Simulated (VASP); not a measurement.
VASP input:

File POSCAR:
```
ZrC
1
    0.0000000000     2.3970000000     2.3970000000
    2.3970000000     0.0000000000     2.3970000000
    2.3970000000     2.3970000000     0.0000000000
Zr C
1 1
Direct
 -0.0146015853   0.0146015853   0.0354609929
  0.5000000000   0.5000000000   0.5000000000
```

**KPOINTS**
```
Automatic mesh
0
Gamma
10 10 10
0 0 0
```

INCAR:
```
SYSTEM = ZrC
PREC = Accurate
ENCUT = 520
EDIFF = 1E-6
NELM = 100
ALGO = Normal
LREAL = .FALSE.
LASPH = .TRUE.
ISMEAR = 1
SIGMA = 0.1
GGA = PE
LMAXMIX = 4
LWAVE = .FALSE.
LCHARG = .FALSE.
ISIF = 2
IBRION = 2
NSW = 40
EDIFFG = 0.01
```

POTCAR, in this order: Zr_sv C (PBE.64 set). Program: vasp_std.

### Question
Does this input run properly? What does VASP do?

### Answer
There is a fault: EDIFFG is positive, so the stop tests the energy change and not the forces. The run ends without an error. Against the sound run, the energy per atom (σ→0) rises by 0.004 eV/atom; the pressure rises by 0.19 GPa; the largest force goes up by 0.260 eV/Å.

### standard output
```
 POSCAR found type information on POSCAR ZrC
 POSCAR found :  2 types and       2 ions
 Reading from existing POTCAR
 Reading from existing POTCAR
 LDA part: xc-table for (Slater+PW92), standard interpolation
 POSCAR, INCAR and KPOINTS ok, starting setup
 WAVECAR not read
 entering main loop
       N       E                     dE             d eps       ncg     rms          rms(c)
DAV:   1     0.102997581013E+03    0.10300E+03   -0.86711E+03  6768   0.132E+03
DAV:   2    -0.167035674216E+02   -0.11970E+03   -0.11310E+03  7852   0.333E+02
DAV:   3    -0.227436240005E+02   -0.60401E+01   -0.59468E+01 10764   0.646E+01
DAV:   4    -0.229525923334E+02   -0.20897E+00   -0.20883E+00  8532   0.115E+01
DAV:   5    -0.229566940227E+02   -0.41017E-02   -0.41014E-02 10156   0.144E+00    0.192E+01
DAV:   6    -0.195413136223E+02    0.34154E+01   -0.17802E+01  7716   0.284E+01    0.705E+00
DAV:   7    -0.193851472401E+02    0.15617E+00   -0.91120E-01  8276   0.746E+00    0.515E+00
DAV:   8    -0.193730880274E+02    0.12059E-01   -0.15913E-01  7624   0.372E+00    0.123E+00
DAV:   9    -0.193693882612E+02    0.36998E-02   -0.30630E-02  8924   0.119E+00    0.435E-01
DAV:  10    -0.193697432424E+02   -0.35498E-03   -0.20360E-03  7760   0.579E-01    0.304E-01
DAV:  11    -0.193695753614E+02    0.16788E-03   -0.68889E-04  7748   0.214E-01    0.186E-02
DAV:  12    -0.193695740144E+02    0.13471E-05   -0.11538E-05  9996   0.364E-02    0.104E-02
DAV:  13    -0.193695736178E+02    0.39662E-06   -0.44047E-07  4832   0.644E-03
   1 F= -.19369574E+02 E0= -.19369654E+02  d E =-.193696E+02
 curvature:   0.00 expect dE= 0.000E+00 dE for cont linesearch  0.000E+00
 trial: gam= 0.00000 g(F)=  0.402E-01 g(S)=  0.000E+00 ort = 0.000E+00 (trialstep = 0.100E+01)
 search vector abs. value=  0.402E-01
 bond charge predicted
       N       E                     dE             d eps       ncg     rms          rms(c)
DAV:   1    -0.193935794741E+02   -0.24005E-01   -0.52449E+00  6788   0.281E+01    0.381E-01
DAV:   2    -0.194002330476E+02   -0.66536E-02   -0.91056E-02  8432   0.359E+00    0.213E-01
DAV:   3    -0.193995985932E+02    0.63445E-03   -0.25823E-03  8692   0.432E-01    0.702E-02
DAV:   4    -0.193996384573E+02   -0.39864E-04   -0.35287E-04  8436   0.131E-01    0.339E-02
DAV:   5    -0.193996422419E+02   -0.37846E-05   -0.10263E-05  8164   0.337E-02    0.117E-02
DAV:   6    -0.193996433727E+02   -0.11308E-05   -0.15905E-06  6912   0.138E-02    0.157E-03
DAV:   7    -0.193996433595E+02    0.13199E-07   -0.83722E-08  3936   0.318E-03
   2 F= -.19399643E+02 E0= -.19399637E+02  d E =-.300697E-01
 trial-energy change:   -0.030070  1 .order   -0.030545   -0.040164   -0.020926
 step:   2.9145(harm=  2.0877)  dis= 0.08403  next Energy=   -19.416340 (dE=-0.468E-01)
 bond charge predicted
       N       E                     dE             d eps       ncg     rms          rms(c)
DAV:   1    -0.193756425815E+02    0.24001E-01   -0.19182E+01  6832   0.535E+01    0.630E-01
DAV:   2    -0.194064936237E+02   -0.30851E-01   -0.38987E-01  8316   0.716E+00    0.339E-01
DAV:   3    -0.194044775365E+02    0.20161E-02   -0.86597E-03  8660   0.799E-01    0.114E-01
DAV:   4    -0.194045687596E+02   -0.91223E-04   -0.12589E-03  8508   0.251E-01    0.549E-02
DAV:   5    -0.194045841459E+02   -0.15386E-04   -0.30545E-05  8088   0.561E-02    0.298E-02
DAV:   6    -0.194045908461E+02   -0.67001E-05   -0.98488E-06  7948   0.371E-02    0.376E-03
DAV:   7    -0.194045908088E+02    0.37282E-07   -0.80029E-07  5648   0.775E-03
   3 F= -.19404591E+02 E0= -.19404564E+02  d E =-.350172E-01
 curvature:  -0.44 expect dE=-0.308E-02 dE for cont linesearch -0.308E-02
 trial: gam= 0.00000 g(F)=  0.698E-02 g(S)=  0.000E+00 ort =-0.167E-01 (trialstep = 0.138E+01)
 search vector abs. value=  0.698E-02
 reached required accuracy - stopping structural energy minimisation
```

File OUTCAR:
```
------------------------ aborting loop because EDIFF is reached ----------------------------------------
  FORCE on cell =-STRESS in cart. coord.  units (eV):
  Direction    XX          YY          ZZ          XY          YZ          ZX
  --------------------------------------------------------------------------------------
  Total       -1.7267260     -1.7946746     -1.8022131     -0.0189886      0.0000000      0.0000000
  in kB     -100.4384272   -104.3907940   -104.8292853     -1.1045066      0.0000000      0.0000000
  external PRESSURE =    -103.2195022 kB  Pullay stress =       0.0000000 kB
  volume of cell :       27.54
      direct lattice vectors                 reciprocal lattice vectors
     0.000000000  2.397000000  2.397000000    -0.208594076  0.208594076  0.208594076
     2.397000000  0.000000000  2.397000000     0.208594076 -0.208594076  0.208594076
     2.397000000  2.397000000  0.000000000     0.208594076  0.208594076 -0.208594076
 POSITION                                       TOTAL-FORCE (eV/Angst)
 -----------------------------------------------------------------------------------
      0.03597      2.41282      2.39700         0.249979      0.099221      0.000000
      2.48103      2.43118      2.39700        -0.249979     -0.099221      0.000000
 -----------------------------------------------------------------------------------
    total drift:                                0.000485      0.000167      0.000000
  FREE ENERGIE OF THE ION-ELECTRON SYSTEM (eV)
  ---------------------------------------------------
  free  energy   TOTEN  =       -19.4045908088 eV

  energy  without entropy=      -19.4045092260  energy(sigma->0) =      -19.40456361

 reached required accuracy - stopping structural energy minimisation
```
(Selected blocks of OUTCAR.)

To mend it, set EDIFFG = -0.01.

The mended run (PBE GGA, plane waves, VASP's PBE PAW potentials (set 64)) converges, and its OSZICAR ends with
```
   5 F= -.19411893E+02 E0= -.19411921E+02  d E =-.423196E-01
```

The compound is ZrC in the rock salt structure. In the starting cell atoms are displaced from their ideal sites.
